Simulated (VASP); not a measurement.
These are PBE GGA, VASP's PBE PAW potentials (set 64) (plane waves; VASP) values and carry that method's errors.

VASP input:

KPOINTS:
```
Automatic mesh
0
Gamma
9 9 4
0 0 0
```

INCAR:
```
# general
SYSTEM =TiSe2
PREC   =Accurate
ENCUT  =530
LREAL  =.FALSE.   # projection in real space or not
LASPH  =.TRUE.   # aspherical one-centre terms

# electronic loop
EDIFF  =1E-7   # SCF stop (eV)
NELM   =100
ALGO   =Normal
LMAXMIX=4   # l cut-off of mixed one-centre charges

# smearing
ISMEAR =1   # Methfessel-Paxton
SIGMA  =0.1   # width (eV)

# functional
GGA    =PE

# ions
IBRION =6
NSW    =1
ISIF   =3
POTIM  =0.015   # step
NFREE  =2

# output
LWAVE  =.FALSE.
LCHARG =.FALSE.
```

File POSCAR:
```
TiSe2
3.5402150
  0.4999999447  -0.8660253279   0.0000000000
  0.4999999447   0.8660253279   0.0000000000
  0.0000000000   0.0000000000   1.8527385129
Ti Se
1 2
Direct
  0.0000000000   0.0000000000   0.0000000000
  0.3333330000   0.6666670000   0.2361945478
  0.6666670000   0.3333330000   0.7638054522
```

POTCAR, in this order: Ti_sv Se (PBE.64 set). Program: vasp_std.

Output

VASP stops with an error: RE_READ_KPOINTS: the new IBZ does not contain all k-points of the original IBZ. ... try setting KBLOWUP=.FALSE. ... as a last resort: switch off symmetry ----> I REFUSE TO CONTINUE WITH THIS SICK JOB ... BYE!!! <----

Without a dispersion term in the relaxation, distances and binding between the weakly bound layers, chains or molecules are unreliable, and so is what depends on them.

The compound is TiSe2 in the 1T layered structure. It was relaxed first, which changed the volume by +9 %.
